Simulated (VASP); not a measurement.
A convergence study with VASP on Tl (hcp): a few settings are varied, all else stays as given below, so the limit is that of these other settings. The cell's lengths are 1 % over those of the tabulated start and one atom is moved, so it is off equilibrium.

```
Tl
1.0
    1.74730    -3.02641     0.00000
    1.74730     3.02641     0.00000
    0.00000     0.00000     5.57520
Tl
2
Direct
  0.33333   0.66667   0.25000
  0.68401   0.35067   0.75000
```

Method: PBE GGA, VASP's PBE PAW potentials (set 64) (plane waves; VASP). The last row used: ADDGRID = .TRUE., 500 eV cut-off, 13×13×8 Γ-centred mesh, first-order Methfessel-Paxton smearing of 0.10 eV, potentials Tl_d.

Unless said otherwise, spin-orbit coupling is left out, though it shifts the bands of the heavy elements here.

| setting | E (eV/atom) | pressure (GPa) | largest force (eV/Å) | plane waves |
|---|---|---|---|---|
| ADDGRID = unset, ENCUT = 200, PREC = Low | -2.1457 | -17.86 | 0.016 | 388 |
| ADDGRID = unset, ENCUT = 200, PREC = Normal | -2.1458 | -17.89 | 0.026 | 388 |
| ADDGRID = .TRUE., ENCUT = 200, PREC = Normal | -2.1456 | -17.88 | 0.025 | 388 |
| ADDGRID = unset, ENCUT = 200, PREC = Accurate | -2.1381 | -17.84 | 0.025 | 388 |
| ADDGRID = .TRUE., ENCUT = 200, PREC = Accurate | -2.1381 | -17.84 | 0.025 | 388 |
| ADDGRID = unset, ENCUT = 300, PREC = Low | -2.2177 | 1.41 | 0.013 | 712 |
| ADDGRID = unset, ENCUT = 300, PREC = Normal | -2.2171 | 1.38 | 0.022 | 712 |
| ADDGRID = .TRUE., ENCUT = 300, PREC = Normal | -2.2171 | 1.38 | 0.022 | 712 |
| ADDGRID = unset, ENCUT = 300, PREC = Accurate | -2.2172 | 1.39 | 0.022 | 712 |
| ADDGRID = .TRUE., ENCUT = 300, PREC = Accurate | -2.2172 | 1.38 | 0.022 | 712 |
| ADDGRID = unset, ENCUT = 400, PREC = Low | -2.2135 | 1.87 | 0.013 | 1092 |
| ADDGRID = unset, ENCUT = 400, PREC = Normal | -2.2130 | 1.84 | 0.023 | 1092 |
| ADDGRID = .TRUE., ENCUT = 400, PREC = Normal | -2.2130 | 1.84 | 0.022 | 1092 |
| ADDGRID = unset, ENCUT = 400, PREC = Accurate | -2.2130 | 1.84 | 0.022 | 1092 |
| ADDGRID = .TRUE., ENCUT = 400, PREC = Accurate | -2.2130 | 1.84 | 0.022 | 1092 |
| ADDGRID = unset, ENCUT = 500, PREC = Low | -2.2134 | 1.91 | 0.021 | 1526 |
| ADDGRID = unset, ENCUT = 500, PREC = Normal | -2.2130 | 1.89 | 0.022 | 1526 |
| ADDGRID = .TRUE., ENCUT = 500, PREC = Normal | -2.2130 | 1.89 | 0.022 | 1526 |
| ADDGRID = unset, ENCUT = 500, PREC = Accurate | -2.2130 | 1.89 | 0.022 | 1526 |
| ADDGRID = .TRUE., ENCUT = 500, PREC = Accurate | -2.2130 | 1.89 | 0.022 | 1526 |

 

Left out are rungs that failed or repeat a setting and relaxations that didn't move; long series are thinned to 24 rows.

The compound is Tl in the hcp structure. The cell was not relaxed at this level, it is distorted from the ideal structure.
